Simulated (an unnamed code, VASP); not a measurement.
# Te2Mo (2H-MoTe2 bilayer, 3R (AB)) in two plane-wave programs, part 2 of 2

One calculation is typed for both programs; each brings its own data sets. How far apart do they land? Of the first pair: The structure shown is the start of the unnamed-code relaxation below; VASP solves that cell, so the two are compared at the walk's first step.

VASP 6.6.1 and the unnamed code.

So far: Starting point; the unnamed code: relaxation, PBE with D3(BJ).

### Step 3. VASP: single point, PBE with D3(BJ), start cell, pair 1

Level of this step: PBE with D3(BJ), no spin polarisation; plane waves and PAW (Te, Mo_sv) (VASP).

The same cell, functional, mesh and smearing now go to VASP, with its own data sets.

Lines of VASP's logs that name or quote its potential files are left out.

INCAR reads:

```
SYSTEM = Te2Mo
PREC = Accurate
ENCUT = 400
EDIFF = 1E-06
NELM = 120
ISMEAR = -1
SIGMA = 0.05
LREAL = .FALSE.
ALGO = Normal
GGA = PE
IVDW = 12
NBANDS = 32
LASPH = .TRUE.
LORBIT = 11
LWAVE = .FALSE.
LCHARG = .FALSE.
ISIF = 2
LDIPOL = .TRUE.
IDIPOL = 3
DIPOL = 0.5 0.5 0.5
LVHAR = .TRUE.
GGA_COMPAT = .FALSE.
EFERMI = MIDGAP
NELMDL = -8
KPAR = 2
```

POSCAR reads:

```
Te2Mo
1.0
    3.5500000000      0.0000000000      0.0000000000
   -1.7750000000      3.0743900000      0.0000000000
    0.0000000000      0.0000000000     52.6482050000
Te Mo
4 2
Direct
    0.3333332791      0.6666665582      0.3969745977
    0.3333332791      0.6666665582      0.4686599097
    0.6666667209      0.3333334418      0.5313401093
    0.6666667209      0.3333334418      0.6030254023
    0.0000000000      0.0000000000      0.4328172442
    0.3333332791      0.6666665582      0.5671827558
```

KPOINTS reads:

```
Automatic mesh
0
Gamma
12 12 1
0 0 0
```

Potentials, in the order of the species: Te and Mo_sv (PBE family, release 64).

Started as:

```sh
$ mpirun -np 2 vasp_std
```

Numbers of over 12 decimals in the logs are rounded to 6 here.

What it wrote:

```text
[banner, memory and clock lines left out]
running    2 mpi-ranks, on    1 nodes
 distrk:  each k-point on    1 cores,    2 groups
 distr:  one band on    1 cores,    1 groups

 POSCAR found type information on POSCAR TeMo
 POSCAR found :  2 types and       6 ions
 LDA part: xc-table for (Slater+PW92), standard interpolation
|                                                                             |
|           W    W    AA    RRRRR   N    N  II  N    N   GGGG   !!!           |
|           W    W   A  A   R    R  NN   N  II  NN   N  G    G  !!!           |
|           W    W  A    A  R    R  N N  N  II  N N  N  G       !!!           |
|           W WW W  AAAAAA  RRRRR   N  N N  II  N  N N  G  GGG   !            |
|           WW  WW  A    A  R   R   N   NN  II  N   NN  G    G                |
|           W    W  A    A  R    R  N    N  II  N    N   GGGG   !!!           |
|                                                                             |
|     One of the lattice vectors is very long (>50 A), but AMIN is rather     |
|     large. This can spoil convergence since charge sloshing might occur     |
|     along the long lattice vector. If problems with convergence are         |
|     observed, try to decrease AMIN to a smaller value (e.g. 0.01).          |
|     Note: This warning only applies if the self-consistency cycle is        |
|     used.                                                                   |
|                                                                             |

 POSCAR, INCAR and KPOINTS ok, starting setup
 FFT: planning ... GRIDC
 FFT: planning ... GRID_SOFT
 FFT: planning ... GRID
 WAVECAR not read
 entering main loop
       N       E                     dE             d eps       ncg     rms          rms(c)
DAV:   1     0.375064263362E+03    0.37506E+03   -0.21152E+04  1568   0.986E+02
DAV:   2    -0.313451159742E+01   -0.37820E+03   -0.37241E+03  1704   0.243E+02
DAV:   3    -0.359426085809E+02   -0.32808E+02   -0.32435E+02  1512   0.665E+01
DAV:   4    -0.373061616742E+02   -0.13636E+01   -0.13520E+01  1792   0.131E+01
DAV:   5    -0.373285278221E+02   -0.22366E-01   -0.22331E-01  1560   0.199E+00
DAV:   6    -0.373294086982E+02   -0.88088E-03   -0.88036E-03  1808   0.310E-01
DAV:   7    -0.373294258738E+02   -0.17176E-04   -0.17170E-04  1552   0.507E-02
DAV:   8    -0.373294266861E+02   -0.81232E-06   -0.81178E-06  1512   0.851E-03    0.191E+01
DAV:   9    -0.366211759808E+02    0.70825E+00   -0.11327E+01  1336   0.160E+01    0.886E+00
DAV:  10    -0.366680364336E+02   -0.46860E-01   -0.14075E+01  1376   0.150E+01    0.717E+00
DAV:  11    -0.358866568140E+02    0.78138E+00   -0.26957E+00  1432   0.728E+00    0.314E+00
DAV:  12    -0.358940200324E+02   -0.73632E-02   -0.61037E-01  1592   0.332E+00    0.150E+00
DAV:  13    -0.358686381302E+02    0.25382E-01   -0.12579E-01  1440   0.163E+00    0.389E-01
DAV:  14    -0.358685085159E+02    0.12961E-03   -0.68926E-03  1648   0.407E-01    0.236E-01
[...]
DAV:  23    -0.358686264034E+02   -0.88566E-04   -0.41737E-06  1056   0.591E-03    0.384E-03
DAV:  24    -0.358686575244E+02   -0.31121E-04   -0.90050E-07  1000   0.333E-03    0.191E-03
DAV:  25    -0.358686852320E+02   -0.27708E-04   -0.53954E-07   928   0.224E-03    0.351E-03
DAV:  26    -0.358686948613E+02   -0.96293E-05   -0.16320E-07   848   0.118E-03    0.271E-03
DAV:  27    -0.358687023718E+02   -0.75105E-05   -0.10101E-07   784   0.926E-04    0.103E-03
DAV:  28    -0.358687052301E+02   -0.28583E-05   -0.60228E-08   752   0.769E-04    0.444E-04
DAV:  29    -0.358687067348E+02   -0.15046E-05   -0.23724E-08   728   0.534E-04    0.614E-04
DAV:  30    -0.358687071536E+02   -0.41881E-06   -0.33765E-09   696   0.269E-04
   1 F= -.38567480E+02 E0= -.38567469E+02  d E =-.215395E-04
```

From OUTCAR (step 3):

```text
ion  position               nearest neighbor table
   1  0.333  0.667  0.397-   5 2.79   5 2.79   5 2.79
   2  0.333  0.667  0.469-   5 2.79   5 2.79   5 2.79
   3  0.667  0.333  0.531-   6 2.79   6 2.79   6 2.79
   4  0.667  0.333  0.603-   6 2.79   6 2.79   6 2.79
   5  0.000  0.000  0.433-   1 2.79   1 2.79   1 2.79   2 2.79   2 2.79   2 2.79
   6  0.333  0.667  0.567-   3 2.79   4 2.79   3 2.79   4 2.79   3 2.79   4 2.79

  LATTYP: Found a hexagonal cell.
 ALAT       =     3.5500000000
 C/A-ratio  =    14.8304802817

 Subroutine GETGRP returns: Found  6 space group operations
 (whereof  6 operations were pure point group operations)

The static configuration has the point symmetry C_3v.

 Found     19 irreducible k-points:

   k-points           NKPTS =     19   k-points in BZ     NKDIM =     19   number of bands    NBANDS=     32

   dimension x,y,z NGX =    24 NGY =   24 NGZ =  350
   dimension x,y,z NGXF=    48 NGYF=   48 NGZF=  700

   ENCUT  =  400.0 eV  29.40 Ry    5.42 a.u.   5.79  5.79 85.86*2*pi/ulx,y,z

   NELECT =      52.0000    total number of electrons

 k-points in reciprocal lattice and weights: Automatic mesh
   0.00000000  0.00000000  0.00000000       0.007
   0.08333333  0.00000000  0.00000000       0.042
   0.16666667  0.00000000  0.00000000       0.042
   0.25000000  0.00000000  0.00000000       0.042
   0.33333333  0.00000000  0.00000000       0.042
   0.41666667  0.00000000  0.00000000       0.042
   0.50000000  0.00000000  0.00000000       0.021
   0.08333333  0.08333333  0.00000000       0.042
   0.16666667  0.08333333  0.00000000       0.083
[...]
0.33333333  0.25000000  0.00000000       0.083
   0.33333333  0.33333333  0.00000000       0.014

 dipolmoment           0.000000      0.000000     -0.004080 electrons x Angstroem

 average (electrostatic) potential at core
       1 -95.5806       2 -95.6102       3 -95.6663       4 -95.6468       5 -82.9438
       6 -83.0032

 E-fermi :  -0.9557

 k-point     1 :       0.0000    0.0000    0.0000
  band No.  band energies     occupation
    ...
     22      -2.1677      2.00000
     23      -2.1677      2.00000
     24      -2.1062      2.00000
     25      -2.1062      2.00000
     26      -1.4665      1.99993
     27       1.4201      0.00000
     28       1.4201      0.00000
     29       1.5582      0.00000
     30       1.5582      0.00000
     31       1.6713      0.00000
    ...

 k-point     2 :       0.0833    0.0000    0.0000
  band No.  band energies     occupation
    ...
     22      -2.2379      2.00000
     23      -2.2284      2.00000
     24      -2.1391      2.00000
     25      -2.0768      2.00000
     26      -1.4847      1.99995
     27       1.0425      0.00000
     28       1.1243      0.00000
     29       1.1865      0.00000
     30       1.2619      0.00000
     31       1.3599      0.00000
    ...

 k-point     3 :       0.1667    0.0000    0.0000
  band No.  band energies     occupation
    ...
     22      -2.4995      2.00000
     23      -2.4631      2.00000
     24      -2.2243      2.00000
     25      -2.1317      2.00000
     26      -1.7339      2.00000
     27       0.2799      0.00000
     28       0.4430      0.00000
     29       0.5810      0.00000
     30       0.7851      0.00000
     31       0.9481      0.00000
    ...

 Edisp (eV)   -2.69877

  Total      -4.81308    -4.81308    -8.43243     0.00000     0.00000     0.00000
  in kB     -13.42031   -13.42031   -23.51215     0.00000     0.00000     0.00000
  external pressure =      -16.78 kB  Pullay stress =        0.00 kB

  energy-cutoff  :      400.00
  volume of cell :      574.61
      direct lattice vectors                 reciprocal lattice vectors
     3.550000000  0.000000000  0.000000000     0.281690141  0.162633888  0.000000000
    -1.775000000  3.074390000  0.000000000     0.000000000  0.325267777  0.000000000
     0.000000000  0.000000000 52.648205000     0.000000000  0.000000000  0.018994000

 POSITION                                       TOTAL-FORCE (eV/Angst)
 -----------------------------------------------------------------------------------
      0.00000      2.04959     20.90000         0.000000      0.000000      1.053774
      0.00000      2.04959     24.67410         0.000000     -0.000000     -1.035332
      1.77500      1.02480     27.97410         0.000000     -0.000000      0.998816
      1.77500      1.02480     31.74821         0.000000     -0.000000     -1.076004
      0.00000      0.00000     22.78705         0.000000     -0.000000      0.032696
      0.00000      2.04959     29.86115        -0.000000      0.000000      0.026050
 -----------------------------------------------------------------------------------
    total drift:                                0.000000      0.000655      0.000057

  FREE ENERGIE OF THE ION-ELECTRON SYSTEM (eV)
  ---------------------------------------------------
  free  energy   TOTEN  =       -38.5674797266 eV

  energy  without entropy=      -38.5674581871  energy(sigma->0) =      -38.56746896

 vacuum level on the upper side and lower side of the slab         3.307         3.375

 total charge
# of ion       s       p       d       tot
------------------------------------------
    1        1.385   1.949   0.052   3.386
    2        1.387   1.946   0.055   3.388
    3        1.389   1.942   0.055   3.386
    4        1.385   1.949   0.052   3.386
    5        2.238   6.126   3.893  12.256
    6        2.238   6.126   3.892  12.256
--------------------------------------------------
tot         10.022  20.037   8.000  38.058

[... 3 further parts left out ...]
```

### Step 4. Side by side

Known differences besides the potentials themselves: the unnamed code cuts the interaction across the vacuum, VASP repeats the sheet with a dipole correction (LDIPOL); the data sets hold 92 valence electrons in the unnamed code (on its default PAW (the set named soft_2) files) and 52 in VASP; the cutoff is 420 eV in the unnamed code and 400 eV in VASP. Total energies have different zeros and are not compared.

Forces (eV/Å; atoms numbered as in POSCAR):

| atom | unnamed code x, y, z | VASP x, y, z |
| --- | --- | --- |
| Te1 | 0.000, 0.000, 1.064 | 0.000, 0.000, 1.054 |
| Te2 | 0.000, 0.000, -1.046 | 0.000, 0.000, -1.035 |
| Te3 | 0.000, 0.000, 1.010 | 0.000, 0.000, 0.999 |
| Te4 | 0.000, 0.000, -1.085 | 0.000, 0.000, -1.076 |
| Mo5 | 0.000, 0.000, 0.033 | 0.000, 0.000, 0.033 |
| Mo6 | 0.000, 0.000, 0.026 | 0.000, 0.000, 0.026 |

The forces differ by 4.9 meV/Å r.m.s., which is 1.0 % of the r.m.s. force of 0.491 eV/Å (both taken over all components). Where the cell holds vacuum, a pressure given here is an average over it and none of the material.

### Step 5. The unnamed code: relaxation, PBE with D3(BJ)

This run makes the geometry at which the two programs are then compared.

The structure compared here is the end of the unnamed-code relaxation.

This is the run of step 2 again, met here at its other cell.

### Step 6. VASP: single point, PBE with D3(BJ), relaxed cell, pair 2

The same cell, functional, mesh and smearing now go to VASP, with its own data sets.

INCAR is that of step 3.

POSCAR reads:

```
Te2Mo
1.0
    3.5049339946      0.0000000000      0.0000000000
   -1.7524669973      3.0353618779      0.0000000000
    0.0000000000      0.0000000000     52.6482052597
Te Mo
4 2
Direct
    0.3333333333      0.6666666667      0.4003943911
    0.3333333333      0.6666666667      0.4693106889
    0.6666666667      0.3333333333      0.5306546637
    0.6666666667      0.3333333333      0.5995957972
    0.0000000000      0.0000000000      0.4348963487
    0.3333333333      0.6666666667      0.5651481103
```

KPOINTS is that of step 3.

Started as:

```sh
$ mpirun -np 2 vasp_std
```

What it wrote:

```text
[banner, memory and clock lines left out]
running    2 mpi-ranks, on    1 nodes
[...]
LDA part: xc-table for (Slater+PW92), standard interpolation
 [... a notice as in an earlier step ...]

 POSCAR, INCAR and KPOINTS ok, starting setup
[...]
entering main loop
       N       E                     dE             d eps       ncg     rms          rms(c)
DAV:   1     0.388533192600E+03    0.38853E+03   -0.21195E+04  1560   0.986E+02
DAV:   2    -0.248990241642E+01   -0.39102E+03   -0.38425E+03  1680   0.250E+02
DAV:   3    -0.359110333364E+02   -0.33421E+02   -0.33038E+02  1544   0.685E+01
DAV:   4    -0.372189192424E+02   -0.13079E+01   -0.12981E+01  1776   0.132E+01
[...]
DAV:  28    -0.359509437390E+02   -0.39589E-05   -0.52048E-08   720   0.862E-04    0.106E-03
DAV:  29    -0.359509464802E+02   -0.27413E-05   -0.10533E-07   832   0.119E-03    0.885E-04
DAV:  30    -0.359509468347E+02   -0.35449E-06   -0.94506E-09   688   0.426E-04
   1 F= -.38789487E+02 E0= -.38789479E+02  d E =-.162971E-04
```

Hardware: 2 MPI ranks of AMD EPYC 7R43 (Zen 3), shared host.

OUTCAR, selected parts (step 6):

```text
 Edisp (eV)   -2.83854

  Total      -0.18085    -0.18085    -0.09850    -0.00000     0.00000     0.00000
  in kB      -0.51732    -0.51732    -0.28174    -0.00000     0.00000     0.00000
  external pressure =       -0.44 kB  Pullay stress =        0.00 kB

 POSITION                                       TOTAL-FORCE (eV/Angst)
 -----------------------------------------------------------------------------------
     -0.00000      2.02357     21.08005        -0.000000     -0.000000     -0.015449
     -0.00000      2.02357     24.70837         0.000000      0.000000      0.015976
      1.75247      1.01179     27.93802         0.000000     -0.000000     -0.015739
      1.75247      1.01179     31.56764         0.000000     -0.000000      0.015307
      0.00000      0.00000     22.89651         0.000000     -0.000000     -0.002447
     -0.00000      2.02357     29.75403        -0.000000      0.000000      0.002353
 -----------------------------------------------------------------------------------
    total drift:                                0.000001     -0.000000      0.000432

  FREE ENERGIE OF THE ION-ELECTRON SYSTEM (eV)
  ---------------------------------------------------
  free  energy   TOTEN  =       -38.7894872141 eV

  energy  without entropy=      -38.7894709170  energy(sigma->0) =      -38.78947907

[... 1 part as in an earlier step ...]

[... 2 further parts left out ...]
[key lines of the parts left out:]
E-fermi :  -0.8102
```

### Step 7. Differences

What differs besides the data sets and the points named for the pairs above, as far as they apply: the data sets hold 92 valence electrons in the unnamed code (on its default PAW (the set named soft_2) files) and 52 in VASP. Total energies have different zeros and are not compared.

The two programs side by side:

| quantity | unnamed code | VASP | difference |
| --- | --- | --- | --- |
| gap on the k mesh (eV) | 0.899 | 0.893 | +0.006 |

The largest component of a force difference here is 16 meV/Å. A gap on the mesh is an upper bound, since the band edges may lie between its points. Where the cell holds vacuum, a pressure given here is an average over it and none of the material.

### Step 8. Results

* r.m.s. force difference (single point, PBE with D3(BJ), start cell, pair 1): 1.00 % of the r.m.s. force
* difference in gap on the k mesh (single point, PBE with D3(BJ), relaxed cell, pair 2): 0.0060 eV
* r.m.s. force difference (single point, PBE with D3(BJ), relaxed cell, pair 2): 7.2 meV/Å

**Reading.** The r.m.s. force difference is 7.2 meV/Å (single point, PBE with D3(BJ), relaxed cell, pair 2), within the 12 meV/Å picked in this series as the mark of a large difference. The data sets hold unlike numbers of valence electrons (92 in the unnamed code and 52 in VASP), so part of the differences may come from the potentials. How closely two codes agree says nothing of how well the functional describes the real material.

[Lines on the potential files, build, host, timing and source positions are cut from VASP's logs without a mark.]

[Logs are printed without paths, hosts, clocks, repeated set-up lines and the standing remarks that a program may print on its own settings, such as how far it seeks lower states.]

[Hosts, paths, dates, database ids (printed as entryN), source tags and the programs' standing remarks are cut or masked in the printed files.]

[VASP runs that did not converge can be left out without a line of their own.]
